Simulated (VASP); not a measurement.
Calculation: LDA (Ceperley-Alder, Perdew-Zunger), VASP's LDA PAW potentials (set 64) (plane waves; VASP).

VASP input:

### POSCAR
```
FePt
1
    3.7373600000     0.0000000000     0.0000000000
    0.0000000000     3.8579750000     0.0000000000
    0.0000000000     0.0000000000    15.8580000000
Fe Pt
3 3
Direct
 -0.0246080000   0.9172310000   0.3717750000
 -0.0068360000   0.4406280000   0.5029180000
  0.0155930000   0.9308120000   0.6197350000
  0.4867180000   0.4383870000   0.3856860000
  0.5118950000   0.9235020000   0.4990100000
  0.5172380000   0.4403480000   0.6208760000
```

### KPOINTS
```
Automatic mesh
0
Gamma
5 5 1
0 0 0
```

**INCAR**
```
EDIFF=1E-6   # SCF stop (eV)
SIGMA=0.1
ISIF=2   # forces and stress, cell fixed
NELM=100
LCHARG=.False.
LWAVE=.False.
ALGO=Normal   # blocked Davidson
LASPH=.True.
PREC=Accurate
LREAL=.False.   # projection in real space or not
SYSTEM=FePt
ENCUT=300   # plane-wave cut-off (eV)
ISPIN=2   # spin-polarised
ISMEAR=1   # Methfessel-Paxton
LMAXMIX=6   # l cut-off of mixed one-centre charges
LORBIT=11
```

POTCAR, in this order: Fe Pt (LDA.64 set). Program: vasp_std. The INCAR's line for the spin-polarised start is left out here.

Output

OSZICAR:
```
       N       E                     dE             d eps       ncg     rms          rms(c)
DAV:   1     0.334939115556E+03    0.33494E+03   -0.16404E+04  1992   0.843E+02
DAV:   2    -0.761942929719E+01   -0.34256E+03   -0.31250E+03  2108   0.258E+02
DAV:   3    -0.489842892913E+02   -0.41365E+02   -0.36256E+02  2904   0.921E+01
DAV:   4    -0.510160037758E+02   -0.20317E+01   -0.19902E+01  2312   0.228E+01
DAV:   5    -0.510652270320E+02   -0.49223E-01   -0.49172E-01  2666   0.349E+00    0.278E+01
DAV:   6    -0.689187540406E+02   -0.17854E+02   -0.10010E+02  2762   0.136E+02    0.688E+01
DAV:   7    -0.454222903466E+02    0.23496E+02   -0.41212E+01  2740   0.107E+02    0.116E+01
DAV:   8    -0.476952443718E+02   -0.22730E+01   -0.10312E+01  2938   0.475E+01    0.210E+01
DAV:   9    -0.480034246608E+02   -0.30818E+00   -0.15650E+01  2914   0.557E+01    0.226E+01
DAV:  10    -0.456520219529E+02    0.23514E+01   -0.28362E+00  3046   0.301E+01    0.592E+00
DAV:  11    -0.456764624225E+02   -0.24440E-01   -0.52077E-01  3078   0.933E+00    0.333E+00
DAV:  12    -0.458584372060E+02   -0.18197E+00   -0.11064E+00  3010   0.139E+01    0.875E+00
DAV:  13    -0.456794319338E+02    0.17901E+00   -0.64077E-01  2934   0.110E+01    0.198E+00
DAV:  14    -0.456866294643E+02   -0.71975E-02   -0.68428E-02  3008   0.440E+00    0.112E+00
DAV:  15    -0.456982223798E+02   -0.11593E-01   -0.50717E-02  3040   0.207E+00    0.154E+00
DAV:  16    -0.456923948682E+02    0.58275E-02   -0.17621E-02  3002   0.242E+00    0.528E-01
DAV:  17    -0.456925528835E+02   -0.15802E-03   -0.39288E-03  2904   0.819E-01    0.253E-01
DAV:  18    -0.456925653951E+02   -0.12512E-04   -0.62806E-04  2942   0.376E-01    0.129E-01
DAV:  19    -0.456928055541E+02   -0.24016E-03   -0.18052E-04  2872   0.228E-01    0.557E-02
DAV:  20    -0.456930548104E+02   -0.24926E-03   -0.59762E-05  2566   0.831E-02    0.382E-02
DAV:  21    -0.456933028883E+02   -0.24808E-03   -0.21520E-05  2820   0.522E-02    0.194E-02
DAV:  22    -0.456935063614E+02   -0.20347E-03   -0.19823E-05  2396   0.398E-02    0.170E-02
DAV:  23    -0.456936131587E+02   -0.10680E-03   -0.10847E-05  2220   0.293E-02    0.139E-02
DAV:  24    -0.456937134433E+02   -0.10028E-03   -0.89351E-06  2076   0.336E-02    0.109E-02
DAV:  25    -0.456937661916E+02   -0.52748E-04   -0.39489E-06  1862   0.179E-02    0.519E-03
DAV:  26    -0.456937919439E+02   -0.25752E-04   -0.73688E-07  1376   0.727E-03    0.319E-03
DAV:  27    -0.456938098950E+02   -0.17951E-04   -0.50006E-07  1258   0.480E-03    0.233E-03
DAV:  28    -0.456938234991E+02   -0.13604E-04   -0.44701E-07  1332   0.350E-03    0.190E-03
DAV:  29    -0.456938305283E+02   -0.70292E-05   -0.30376E-07  1278   0.294E-03    0.168E-03
DAV:  30    -0.456938329571E+02   -0.24289E-05   -0.15898E-07  1260   0.224E-03    0.120E-03
DAV:  31    -0.456938334275E+02   -0.47032E-06   -0.60191E-08  1236   0.128E-03
   1 F= -.45693833E+02 E0= -.45692661E+02  d E =-.351698E-02  mag=    10.3724
```

OUTCAR:
```
------------------------ aborting loop because EDIFF is reached ----------------------------------------
  FORCE on cell =-STRESS in cart. coord.  units (eV):
  Direction    XX          YY          ZZ          XY          YZ          ZX
  --------------------------------------------------------------------------------------
  Total      -12.3558145     -9.8940321     -5.3378086     -0.0157029      0.1784231     -0.9031077
  in kB      -86.5783306    -69.3283944    -37.4025166     -0.1100314      1.2502274     -6.3281587
  external PRESSURE =     -64.4364139 kB  Pullay stress =       0.0000000 kB
  volume of cell :      228.65
      direct lattice vectors                 reciprocal lattice vectors
     3.737360000  0.000000000  0.000000000     0.267568551  0.000000000  0.000000000
     0.000000000  3.857975000  0.000000000     0.000000000  0.259203339  0.000000000
     0.000000000  0.000000000 15.858000000     0.000000000  0.000000000  0.063059654
 POSITION                                       TOTAL-FORCE (eV/Angst)
 -----------------------------------------------------------------------------------
      3.64539      3.53865      5.89561         0.238199      0.205922      1.111836
      3.71181      1.69993      7.97527         0.410648     -0.218502      0.057732
      0.05828      3.59105      9.82776        -0.107932      0.095466     -0.672823
      1.81904      1.69129      6.11621        -0.094598     -0.582507     -0.088970
      1.91314      3.56285      7.91330        -0.232088      0.821858      0.479185
      1.93310      1.69885      9.84585        -0.214229     -0.322238     -0.886959
 -----------------------------------------------------------------------------------
    total drift:                               -0.000735     -0.000075      0.000683
  FREE ENERGIE OF THE ION-ELECTRON SYSTEM (eV)
  ---------------------------------------------------
  free  energy   TOTEN  =       -45.6938334275 eV

  energy  without entropy=      -45.6903164481  energy(sigma->0) =      -45.69266110

 total charge

# of ion       s       p       d       tot
------------------------------------------
    1        0.397   0.307   6.051   6.755
    2        0.408   0.450   6.153   7.012
    3        0.410   0.338   6.072   6.820
    4        0.716   0.454   8.084   9.254
    5        0.709   0.636   8.066   9.412
    6        0.700   0.410   8.087   9.197
--------------------------------------------------
tot          3.340   2.595  42.514  48.449

 magnetization (x)

# of ion       s       p       d       tot
------------------------------------------
    1        0.026   0.016   3.088   3.130
    2        0.002   0.003   2.881   2.887
    3        0.019   0.016   3.037   3.072
    4       -0.019  -0.016   0.367   0.332
    5       -0.025  -0.035   0.352   0.291
    6       -0.016  -0.012   0.394   0.366
--------------------------------------------------
tot         -0.013  -0.028  10.119  10.078
```
(Selected blocks of OUTCAR.)

At this cut-off the stress carries a Pulay error, which pulls relaxed volumes low. The cell holds a wide vacuum, so values per volume refer to the whole cell. The run has a spin-polarised start.

The cell is a three-layer sheet of FePt with vacuum. Its atoms are displaced at random from their regular sites and not relaxed, so the forces are large. The moments on Fe start parallel (ferromagnetic); no other magnetic order was tried here.
